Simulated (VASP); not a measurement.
# LuAg4 (P1) in VASP: further runs

The runs below take LuAg4 through single point, with PBE.

Everything below comes from runs of VASP 6.6.1. Logs are shortened: lines on timing, memory, paths and dates and some standing lists are left out, and cuts for length are marked.

## (1) The cell of the first run

The typed cell holds 5 atoms: a = 4.175 Å, b = 5.204 Å, c = 5.193 Å, α = 99.11°, β = 113.98°, γ = 66.18°.

## (2) Single point, PBE

Input file INCAR:

```
PREC     = Accurate       # precision mode
ENCUT    = 520            # plane-wave cutoff, eV
EDIFF    = 1E-6           # SCF threshold, eV
ISMEAR   = 0              # smearing method
SIGMA    = 0.1            # smearing width, eV
LREAL    = F              # projectors in reciprocal space
LASPH    = T              # aspherical terms in the spheres
NELM     = 120            # most SCF steps
ALGO     = Normal         # electronic algorithm
ISIF     = 2              # what is computed and relaxed
LWAVE    = F              # write WAVECAR
LCHARG   = F              # write CHGCAR
GGA      = PE             # functional
NBANDS   = 42             # bands
GGA_COMPAT= F
```

Input file KPOINTS:

```
regular mesh
0
Gamma
  4 3 3
```

Input file POSCAR:

```
LuAg4
1.0
   -0.0025470000     -0.0118550000      4.1745170000
    3.3768740000     -3.3606940000      2.0947230000
    3.3677790000      3.3490510000     -2.0988090000
Ag Lu
4 1
Direct
    0.4209004473      0.8222626262      0.6265965640
    0.1123297865      0.4285449407      0.7878447000
    0.5336700236      0.2135932426      0.4200450178
    0.8470319905      0.6073449794      0.1935459306
    0.0285921876      0.9530114102      0.0565828017
```

Potentials or basis: VASP PAW PBE potentials, release 64 (Ag, Lu).

Launch:

```console
$ cat potpaw_PBE.64/Ag/POTCAR potpaw_PBE.64/Lu/POTCAR > POTCAR
$ mpirun -np 1 vasp_std > vasp.out
```

OUTCAR:

```text
PREC = Accurate
   ENCUT = 520
   EDIFF = 1E-6
   ISMEAR = 0
   LREAL = F
   LASPH = T
   NELM = 120
   ISIF = 2
   GGA = PE

 ion  position               nearest neighbor table
   1  0.421  0.822  0.627-   2 2.65   3 2.72   5 2.78   5 2.86   4 2.87   4 3.01   2 3.01   3 3.09
                             5 3.12   2 3.18   4 3.21   3 3.22
   2  0.112  0.429  0.788-   4 2.64   1 2.65   5 2.82   3 2.91   3 2.91   4 2.99   1 3.01   3 3.16
                             1 3.18   5 3.22   4 3.34   5 3.44
   3  0.534  0.214  0.420-   4 2.66   1 2.72   5 2.85   2 2.91   2 2.91   1 3.09   5 3.12   4 3.13
                             2 3.16   1 3.22   5 3.26   4 3.39
   4  0.847  0.607  0.194-   5 2.50   2 2.64   3 2.66   1 2.87   5 2.98   2 2.99   1 3.01   3 3.13
                             5 3.20   1 3.21   2 3.34   3 3.39
   5  0.029  0.953  0.057-   4 2.50   1 2.78   2 2.82   3 2.85   1 2.86   4 2.98   1 3.12   3 3.12
                             4 3.20   2 3.22   3 3.26   2 3.44

  LATTYP: Found a triclinic cell.
 ALAT       =     7.9277386559
 B/A-ratio  =     0.9937312459
 C/A-ratio  =     1.1969282136
 COS(alpha) =     0.0003325493
 COS(beta)  =     0.6000763788
 COS(gamma) =     0.7841599258

  Lattice vectors:

 A1 = (  -6.7421060000,   0.0234980000,  -4.1704310000)
 A2 = (  -3.3743270000,   3.3725490000,  -6.2692400000)
 A3 = (  -6.7330110000,  -6.6862470000,   0.0231010000)

Analysis of symmetry for initial positions (statically):
=====================================================================
 Subroutine PRICEL returns:
 Original cell was already a primitive cell.

 Routine SETGRP: Setting up the symmetry group for a
 triclinic supercell.

 Subroutine GETGRP returns: Found  1 space group operations
 (whereof  1 operations were pure point group operations)
 out of a pool of  2 trial point group operations.

The static configuration has the point symmetry C_1 .

Analysis of symmetry for dynamics (positions and initial velocities):
=====================================================================
 Subroutine PRICEL returns:
 Original cell was already a primitive cell.

 Routine SETGRP: Setting up the symmetry group for a
 triclinic supercell.

 Subroutine GETGRP returns: Found  1 space group operations
 (whereof  1 operations were pure point group operations)
 out of a pool of  2 trial point group operations.

The dynamic configuration has the point symmetry C_1 .

 Subroutine INISYM returns: Found  1 space group operations
 (whereof  1 operations are pure point group operations),
 and found     1 'primitive' translations

----------------------------------------------------------------------------------------

                                     Primitive cell

  volume of cell :      94.2907

  direct lattice vectors                    reciprocal lattice vectors
    -0.002547000 -0.011855000  4.174517000     0.000404289  0.149982730  0.239974846
     3.376874000 -3.360694000  2.094723000     0.148008106 -0.149044434 -0.000332960
     3.367779000  3.349051000 -2.098809000     0.148524088  0.149560372  0.000515348

  length of vectors
     4.174534610  5.204364190  5.192598310     0.282989239  0.210049407  0.210779447

  position of ions in fractional coordinates (direct lattice)
     0.420900447  0.822262626  0.626596564
     0.112329786  0.428544941  0.787844700
     0.533670024  0.213593243  0.420045018
     0.847031990  0.607344979  0.193545931
     0.028592188  0.953011410  0.056582802

  ion indices of the primitive-cell ions
   primitive index   ion index
                 1           1
                 2           2
                 3           3
                 4           4
                 5           5

----------------------------------------------------------------------------------------

 KPOINTS: regular mesh

Automatic generation of k-mesh.
 Grid dimensions read from file:
 generate k-points for:    4    3    3

 Generating k-lattice:

  Cartesian coordinates                     Fractional coordinates (reciprocal lattice)
     0.000101072  0.037495683  0.059993712     0.250000000  0.000000000  0.000000000
     0.049336035 -0.049681478 -0.000110987     0.000000000  0.333333333 -0.000000000
     0.049508029  0.049853457  0.000171783    -0.000000000 -0.000000000  0.333333333

  Length of vectors
     0.070747310  0.070016469  0.070259816

  Shift w.r.t. Gamma in fractional coordinates (k-lattice)
     0.000000000  0.000000000  0.000000000

 Subroutine IBZKPT returns following result:
 ===========================================

 Found     19 irreducible k-points:

 Following reciprocal coordinates:
            Coordinates               Weight
  0.000000  0.000000  0.000000      1.000000
  0.250000  0.000000  0.000000      2.000000
  0.500000  0.000000  0.000000      1.000000
  0.000000  0.333333  0.000000      2.000000
  0.250000  0.333333 -0.000000      2.000000
  0.500000  0.333333  0.000000      2.000000
[... 11 lines left out ...]
  0.500000 -0.333333  0.333333      2.000000
 -0.250000 -0.333333  0.333333      2.000000
   k-points           NKPTS =     19   k-points in BZ     NKDIM =     19   number of bands    NBANDS=     42
   number of dos      NEDOS =    301   number of ions     NIONS =      5
   total plane-waves  NPLWV =  51200
   dimension x,y,z NGX =    32 NGY =   40 NGZ =   40
   dimension x,y,z NGXF=    64 NGYF=   80 NGZF=   80
   ions per type =               4   1
   NGX,Y,Z   is equivalent  to a cutoff of  12.74, 12.78, 12.81 a.u.
   NGXF,Y,Z  is equivalent  to a cutoff of  25.49, 25.55, 25.61 a.u.
 SYSTEM =  unknown system
   PREC   = accura    normal or accurate (medium, high low for compatibility)
   ISTART =      0    job   : 0-new  1-cont  2-samecut
   ICHARG =      2    charge: 1-file 2-atom 10-const
   ISPIN  =      1    spin polarized calculation?
   LNONCOLLINEAR =      F non collinear calculations
   LSORBIT =      F    spin-orbit coupling
   LASPH  =      T    aspherical Exc in radial PAW
   ENCUT  =  520.0 eV  38.22 Ry    6.18 a.u.   7.76  9.68  9.65*2*pi/ulx,y,z
   NELM   =    120;   NELMIN=  2; NELMDL= -5     # of ELM steps
   EDIFF  = 0.1E-05   stopping-criterion for ELM
   LREAL  =      F    real-space projection
   EDIFFG = 0.1E-04   stopping-criterion for IOM
   NSW    =      0    number of steps for IOM
   IBRION =     -1    ionic relax: 0-MD 1-quasi-New 2-CG
   NFREE  =      0    steps in history (QN), initial steepest desc. (CG)
   ISIF   =      2    stress and relaxation
   ISYM   =      2    0-nonsym 1-usesym 2-fastsym
   POTIM  = 0.5000    time-step for ionic-motion
   TEBEG  =    0.0;   TEEND  =   0.0 temperature during run
   PSTRESS=    0.0 pullay stress
   NELECT =      69.0000    total number of electrons
   NUPDOWN=      -1.0000    fix difference up-down
   EMIN   =  10.00;   EMAX   =-10.00  energy-range for DOS
   EFERMI =   0.00;   METHOD = LEGACY
   ISMEAR =     0;   SIGMA  =   0.10  broadening in eV -4-tet -1-fermi 0-gaus
   EFERMI_NEDOS =   21; number of points for ismear=-14 and -15
   IALGO  =     38    algorithm
   IMIX   =      4    mixing-type and parameters
     AMIX     =   0.40;   BMIX     =  1.00
     AMIX_MAG =   1.60;   BMIX_MAG =  1.00
  volume/ion in A,a.u.               =      18.86       127.26
  Fermi-wavevector in a.u.,A,eV,Ry     =   1.475259  2.787835 29.611566  2.176389
  Thomas-Fermi vector in A             =   2.589930
   LORBIT       =      0    0 simple, 1 ext, 2 COOP (PROOUT), +10 PAW based schemes
   GGA     = PE    functional components
   LHFCALC =     F    Hartree Fock is set to
   AEXX    =    0.0000 exact exchange contribution
   IVDW    =     0    specifies the selected vdW correction
   LEPSILON=     F    determine dielectric tensor
   LRPA    =     F    only Hartree local field effects (RPA)
 non-spin polarized calculation
 Gauss-broadening in eV      SIGMA  =   0.10
  energy-cutoff  :      520.00
  volume of cell :       94.29
 maximum number of plane-waves:      2546
   NGX = 15   NGY = 19   NGZ = 19

 number of electron      69.0000005 magnetization

 Free energy of the ion-electron system (eV)
  ---------------------------------------------------
  ext. energy  EPLUGINS =         0.00000000
  ---------------------------------------------------
  free energy    TOTEN  =       -15.14329072 eV

  energy without entropy =      -15.13365762  energy(sigma->0) =      -15.13847417

 E-fermi :   7.1005     XC(G=0): -11.8987

 val. band max:        6.8976368193   @ k =   0.0000  -0.3333   0.3333
 cond. band min:       7.1276054938   @ k =   0.0000   0.3333   0.0000
 fundamental gap:      0.2299686746
 Fermi energy:         7.1004682265

 k-point     1 :       0.0000    0.0000    0.0000
  band No.  band energies     occupation
      1     -49.4321      2.00000
      2     -20.2199      2.00000
      3     -20.1594      2.00000
      4     -20.0995      2.00000
      5      -0.5572      2.00000
      6       0.8397      2.00000
[... 34 lines left out ...]
     41      13.1192      0.00000
     42      13.7618      0.00000

 k-point     2 :       0.2500    0.0000    0.0000
  band No.  band energies     occupation
      1     -49.4317      2.00000
      2     -20.2209      2.00000
      3     -20.1602      2.00000
      4     -20.1154      2.00000
      5       0.2512      2.00000
      6       0.7838      2.00000
[... 34 lines left out ...]
     41      11.9545      0.00000
     42      12.8555      0.00000

 k-point     3 :       0.5000    0.0000    0.0000
  band No.  band energies     occupation
      1     -49.4313      2.00000
      2     -20.2229      2.00000
      3     -20.1611      2.00000
      4     -20.1302      2.00000
      5       0.4978      2.00000
      6       0.8285      2.00000
[... 34 lines left out ...]
     41      11.6362      0.00000
     42      11.9521      0.00000

 k-point     4 :       0.0000    0.3333    0.0000
  band No.  band energies     occupation
      1     -49.4320      2.00000
      2     -20.2243      2.00000
      3     -20.1588      2.00000
      4     -20.0995      2.00000
      5       0.2376      2.00000
      6       0.6904      2.00000
[... 619 lines left out ...]
     41      11.4530      0.00000
     42      14.5719      0.00000

 k-point    18 :       0.5000   -0.3333    0.3333
  band No.  band energies     occupation
      1     -49.4313      2.00000
      2     -20.2287      2.00000
      3     -20.1587      2.00000
      4     -20.1260      2.00000
      5       0.6045      2.00000
      6       0.8894      2.00000
[... 34 lines left out ...]
     41      11.4863      0.00000
     42      12.5702      0.00000

 k-point    19 :      -0.2500   -0.3333    0.3333
  band No.  band energies     occupation
      1     -49.4317      2.00000
      2     -20.2259      2.00000
      3     -20.1594      2.00000
      4     -20.1125      2.00000
      5       0.4683      2.00000
      6       0.7087      2.00000
[... 34 lines left out ...]
     41      12.1897      0.00000
     42      13.1600      0.00000

------------------------ aborting loop because EDIFF is reached ----------------------------------------

  FORCE on cell =-STRESS in cart. coord.  units (eV):
  Direction    XX          YY          ZZ          XY          YZ          ZX
  --------------------------------------------------------------------------------------
  -------------------------------------------------------------------------------------
  Total        4.3190272      6.3002186      6.1851073     -0.3736631     -0.8190106      1.5015762
  in kB       73.3884355    107.0526219    105.0966635     -6.3492420    -13.9165374     25.5146185
  external PRESSURE =      95.1792403 kB  Pullay stress =       0.0000000 kB

 VOLUME and BASIS-vectors are now :
 -----------------------------------------------------------------------------
  energy-cutoff  :      520.00
  volume of cell :       94.29
      direct lattice vectors                 reciprocal lattice vectors
    -0.002547000 -0.011855000  4.174517000     0.000404289  0.149982730  0.239974846
     3.376874000 -3.360694000  2.094723000     0.148008106 -0.149044434 -0.000332960
     3.367779000  3.349051000 -2.098809000     0.148524088  0.149560372  0.000515348

 POSITION                                       TOTAL-FORCE (eV/Angst)
 -----------------------------------------------------------------------------------
      4.88584     -0.66986      2.16436         0.020419      0.240827     -1.279249
      4.10014      1.19699     -0.28693        -1.325717      0.784544      1.242132
      2.13454      0.68260      1.79364         0.225683      0.295571      1.275481
      2.70059     -1.40295      4.40195         0.112942      1.640185     -2.707062
      3.40868     -3.01362      1.99690         0.966673     -2.961128      1.468699
 -----------------------------------------------------------------------------------
    total drift:                               -0.000184      0.000006     -0.000692

  FREE ENERGIE OF THE ION-ELECTRON SYSTEM (eV)
  ---------------------------------------------------
  free  energy   TOTEN  =       -15.1432907193 eV

  energy  without entropy=      -15.1336576242  energy(sigma->0) =      -15.13847417
```

Run time: 72 s. Hardware: 1 thread of Intel Xeon Platinum 8375C at 2.90GHz (Ice Lake), shared host; peak memory 0.26 GiB.

Results:

- Free energy: -15.1433 eV
- Pressure: 9.5 GPa
- Largest force: 3.444 eV/Å
- Band gap on the k mesh: zero (an odd number of electrons rules out a gap without spin polarisation)

Forces on the atoms (eV/Å):
```
Ag   0.020  0.241 -1.279
Ag  -1.326  0.785  1.242
Ag   0.226  0.296  1.275
Ag   0.113  1.640 -2.707
Lu   0.967 -2.961  1.469
```

Caveat: the k points lie up to 0.44 Å⁻¹ apart, too coarse for converged energies and pressures of a metal; spin-orbit coupling is left out, which moves the levels of the heavy elements; forces of over 1 eV/Å act on the atoms, so gaps and moduli don't describe the material at rest.

## (3) Single point, PBE

Input file INCAR:

```
PREC = Accurate ; ENCUT = 520
EDIFF = 1E-6 ; ISMEAR = 0
SIGMA = 0.1 ; LREAL = F
LASPH = T ; NELM = 120
ALGO = Normal ; ISIF = 2
LWAVE = F ; LCHARG = F
GGA = PE ; NBANDS = 42
GGA_COMPAT = F
```

Input file KPOINTS:

```
Automatic mesh
0
Gamma
  4 3 3
```

Input file POSCAR:

```
LuAg4
1.0
   -0.0025470000     -0.0118550000      4.1745170000
    3.3768740000     -3.3606940000      2.0947230000
    3.3677790000      3.3490510000     -2.0988090000
Ag Lu
4 1
Direct
    0.4203871562      0.8223691974      0.6311217467
    0.1156191364      0.4272760860      0.7880784268
    0.5338936384      0.2149903357      0.4178509196
    0.8454812600      0.6051954871      0.1958838556
    0.0274301072      0.9525111858      0.0553607010
```

Potentials or basis: VASP PAW PBE potentials, release 64 (Ag, Lu).

Launch:

```console
$ cat potpaw_PBE.64/Ag/POTCAR potpaw_PBE.64/Lu/POTCAR > POTCAR
$ mpirun -np 1 vasp_std > vasp.out
```

Run time: 71 s. Hardware: 1 thread of Intel Xeon Platinum 8375C at 2.90GHz (Ice Lake), shared host; peak memory 0.26 GiB.

The run converged. Its results:

```
Free energy            : -15.2480 eV
Pressure               : 8.9 GPa
Largest force          : 3.245 eV/Å
Band gap on the k mesh : zero (an odd number of electrons rules out a gap without spin polarisation)
```

Forces on the atoms (eV/Å):
```
Ag  -0.079  0.105 -1.200
Ag  -1.224  0.775  1.134
Ag   0.185  0.386  1.223
Ag   0.108  1.487 -2.544
Lu   1.009 -2.754  1.387
```

Stress tensor (GPa, compression positive):
```
 6.93 -0.63  2.35
-0.63  9.83 -0.96
 2.35 -0.96 10.01
```

Levels at points of the mesh, in eV from the Fermi level:
```tsv
k point	band 33	band 34	band 35	band 36	band 37	band 38
(0.00, 0.00, 0.00)	-1.30	0.18	1.53	1.77	2.09	2.32
(0.50, 0.00, 0.00)	-2.53	-1.24	-0.24	1.35	1.53	1.75
```

Caveat: the k points lie up to 0.44 Å⁻¹ apart, too coarse for converged energies and pressures of a metal; spin-orbit coupling is left out, which moves the levels of the heavy elements; forces of over 1 eV/Å act on the atoms, so gaps and moduli don't describe the material at rest.

(Part 1 of 2 ends here.)

The gap in the log of VASP goes by the Fermi energy; the results here count the filled bands.